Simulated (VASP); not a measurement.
Output of a VASP run:

**OSZICAR**
```
       N       E                     dE             d eps       ncg     rms          rms(c)
DAV:   1     0.115338357817E+03    0.11534E+03   -0.77478E+03  1286   0.214E+03
DAV:   2     0.519116478057E+00   -0.11482E+03   -0.10885E+03  1248   0.420E+02
DAV:   3    -0.135848425269E+02   -0.14104E+02   -0.13921E+02  1336   0.124E+02
DAV:   4    -0.140183925254E+02   -0.43355E+00   -0.43183E+00  1344   0.236E+01
DAV:   5    -0.140275246502E+02   -0.91321E-02   -0.91236E-02  1352   0.331E+00    0.745E+00
DAV:   6    -0.121179926314E+02    0.19095E+01   -0.46443E+00  1846   0.458E+01    0.246E+00
DAV:   7    -0.121513915699E+02   -0.33399E-01   -0.56886E-01  1196   0.864E+00    0.188E+00
DAV:   8    -0.121567507392E+02   -0.53592E-02   -0.11811E-01  1810   0.518E+00    0.125E+00
DAV:   9    -0.121418662938E+02    0.14884E-01   -0.37496E-02  1836   0.431E+00    0.324E-01
DAV:  10    -0.121425414749E+02   -0.67518E-03   -0.38136E-03  1442   0.917E-01    0.228E-01
DAV:  11    -0.121424199835E+02    0.12149E-03   -0.60827E-04  1692   0.744E-01    0.904E-02
DAV:  12    -0.121424244897E+02   -0.45062E-05   -0.98158E-05  1358   0.117E-01    0.524E-02
DAV:  13    -0.121424336447E+02   -0.91550E-05   -0.13315E-05  1628   0.365E-02    0.764E-02
DAV:  14    -0.121424201638E+02    0.13481E-04   -0.32869E-05  1780   0.121E-01    0.229E-02
DAV:  15    -0.121424197578E+02    0.40593E-06   -0.87183E-06  1316   0.277E-02
   1 F= -.12142420E+02 E0= -.12142420E+02  d E =-.502554E-58  mag=    -0.0000     0.0000     0.0000
```

OUTCAR:
```
------------------------ aborting loop because EDIFF is reached ----------------------------------------
  FORCE on cell =-STRESS in cart. coord.  units (eV):
  Direction    XX          YY          ZZ          XY          YZ          ZX
  --------------------------------------------------------------------------------------
  Total       -1.3698915     -1.3698915     -1.3698915      0.0000000      0.0000000      0.0000000
  in kB      -89.9661398    -89.9661398    -89.9661398      0.0000000      0.0000000      0.0000000
  external PRESSURE =     -89.9661398 kB  Pullay stress =       0.0000000 kB
  volume of cell :       24.40
      direct lattice vectors                 reciprocal lattice vectors
     0.000000000  2.301950000  2.301950000    -0.217207150  0.217207150  0.217207150
     2.301950000  0.000000000  2.301950000     0.217207150 -0.217207150  0.217207150
     2.301950000  2.301950000  0.000000000     0.217207150  0.217207150 -0.217207150
  FREE ENERGIE OF THE ION-ELECTRON SYSTEM (eV)
  ---------------------------------------------------
  free  energy   TOTEN  =       -12.1424197578 eV

  energy  without entropy=      -12.1424197578  energy(sigma->0) =      -12.14241976

 total charge

# of ion       s       p       d       tot
------------------------------------------
    1        0.780   0.826  10.141  11.747
    2        1.239   2.422   0.000   3.661
--------------------------------------------------
tot          2.019   3.248  10.141  15.408

 magnetization (x)

# of ion       s       p       d       tot
------------------------------------------
    1        0.000  -0.000  -0.000  -0.000
    2       -0.000  -0.000   0.000  -0.000
--------------------------------------------------
tot         -0.000  -0.000  -0.000  -0.000

 magnetization (y)

# of ion       s       p       d       tot
------------------------------------------
    1        0.000   0.000   0.000   0.000
    2        0.000  -0.000   0.000  -0.000
--------------------------------------------------
tot          0.000   0.000   0.000   0.000

 magnetization (z)

# of ion       s       p       d       tot
------------------------------------------
    1        0.000   0.000  -0.000   0.000
    2        0.000  -0.000   0.000  -0.000
--------------------------------------------------
tot          0.000   0.000  -0.000   0.000

 Ion:    1  E_soc:     -0.0104392

 Ion:    2  E_soc:     -0.0000964
```
(Selected blocks of OUTCAR.)

POSCAR:
```
GaN
1
    0.0000000000     2.3019500000     2.3019500000
    2.3019500000     0.0000000000     2.3019500000
    2.3019500000     2.3019500000     0.0000000000
Ga N
1 1
Direct
  0.0000000000   0.0000000000   0.0000000000
  0.7500000000   0.7500000000   0.7500000000
```

Task: Reconstruct the remaining input files.

Result: This is not unique; one that fits is the input of the run itself, PBE GGA with spin-orbit coupling, plane waves, VASP's PBE PAW potentials (set 64).

### KPOINTS
```
Regular mesh
0
Gamma
  6 6 6
0 0 0
```

### INCAR
```
SYSTEM = GaN
PREC = Accurate
ENCUT = 400
EDIFF = 1E-6
NELM = 100
ALGO = Normal
LREAL = .FALSE.
LASPH = .TRUE.
ISMEAR = 0
SIGMA = 0.01
GGA = PE
LMAXMIX = 4
LWAVE = .FALSE.
LCHARG = .FALSE.
ISIF = 2
LSORBIT = .TRUE.
LNONCOLLINEAR = .TRUE.
MAGMOM = 0.0 0.0 0.0 0.0 0.0 0.0
GGA_COMPAT = .FALSE.
LORBIT = 11
```

POTCAR, in this order: Ga_d N (PBE.64 set). Program: vasp_ncl.

At this cut-off the stress carries a Pulay error, which pulls relaxed volumes low.

The structure is zinc-blende GaN from a computed database's entry, with the cell rescaled; GaN's stable phase is wurtzite. The cell was not relaxed at this level, and the large negative pressure shows that it is stretched, beyond what the Pulay error adds. The run is one of a series of settings (GGA_COMPAT = .FALSE., LNONCOLLINEAR = .TRUE., LSORBIT = .TRUE., MAGMOM = 0.0 0.0 0.0 0.0 0.0 0.0, program vasp_ncl against the base run), some of them coarse on purpose.
